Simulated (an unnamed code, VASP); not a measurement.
# Two plane-wave programs on LiCoC2

```
CELL_PARAMETERS angstrom
1.41428 2.44961 0.00000
-1.41428 2.44961 0.00000
0.00000 -1.63307 4.70555
ATOMIC_POSITIONS crystal
Li 0.50000 0.50000 0.50000
Co 0.00000 0.00000 0.00000
C 0.25920 0.25920 0.77760
C 0.74080 0.74080 0.22240
```

The cell was built by a generator and needn't be a form met in nature.

Alike in both runs: task single point; functional PBE; k mesh 7 × 7 × 7; no spin polarisation.

|  | VASP | unnamed code |
| --- | --- | --- |
| version | VASP 6.6.1 | unnamed code |
| potentials or method | VASP PAW PBE potentials, release 64 (Li_sv, Co, C) | PAW plane waves |
| plane-wave cutoff (eV) | 520 | 420 |
| occupations | fermi-dirac, width 0.1 eV | fermi-dirac |
| valence electrons in the cell | 20 | 28 |

|  | VASP | unnamed code | unnamed code less VASP |
| --- | --- | --- | --- |
| gap on the k mesh at the Fermi level (eV) | none | none | - |
| rms of the force components (eV/Å) | 0.267 | 0.272 | +0.0052 |

Atom by atom the forces differ by 0.005 eV/Å (rms over components). A gap of «none» marks a metal or a gap that the smearing closes. The two sets of potentials don't hold the same shells in valence. The unnamed code warned: «structure_snapped_to_symmetry».

Caveats: the k mesh is coarse (spacing up to 0.37 Å⁻¹), so the values aren't converged. Spin polarisation is off, so any magnetic state and its effect on volume and gap are missing.

How long it took:

|  | VASP | unnamed code |
| --- | --- | --- |
| wall time | not given | 2.4 s |
| run on | 1 core | 1 thread |
| processor | Intel Xeon 6975P-C (Granite Rapids) | Arm Neoverse V1 |
| launch command | `mpirun -np 1 vasp_std > vasp.out` | `dft run input.yaml --threads 1 --pin off --max-ram 2560MiB --backend cpu --events-out ev --progress --plain --runs-dir out` |

Each run was timed once on a shared host, so it is rough. A time includes anything else that the run computed. The unnamed code was a development build. These times show the scale of the cost.
